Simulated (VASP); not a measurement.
Data:

```
CELL_PARAMETERS angstrom
      0.00000     3.13465     3.13465
      3.13465     0.00000     3.13465
      3.13465     3.13465     0.00000
ATOMIC_POSITIONS crystal
  Hg 0.00000 0.00000 0.00000
  Se 0.21810 0.28190 0.28190
```

All values below come from PBE GGA, VASP's PBE PAW potentials (set 64) (plane waves; VASP). Run with 480 eV cut-off, 10×10×10 Γ-centred mesh, first-order Methfessel-Paxton smearing of 0.10 eV, potentials Hg Se.

Give the force on each atom (eV/Å).

```
atom      Fx     Fy     Fz
----  ------  -----  -----
Hg1    0.500  0.000  0.000
Se2   -0.500  0.000  0.000
```

Give the stress tensor in GPa (positive for a compressed cell).

```
 0.22   0.00   0.00
 0.00   0.81  -1.85
 0.00  -1.85   0.81
```
The pressure is its mean diagonal, 0.61 GPa.

The compound is HgSe in the zinc blende structure. This cell was strained or had an atom moved on purpose.
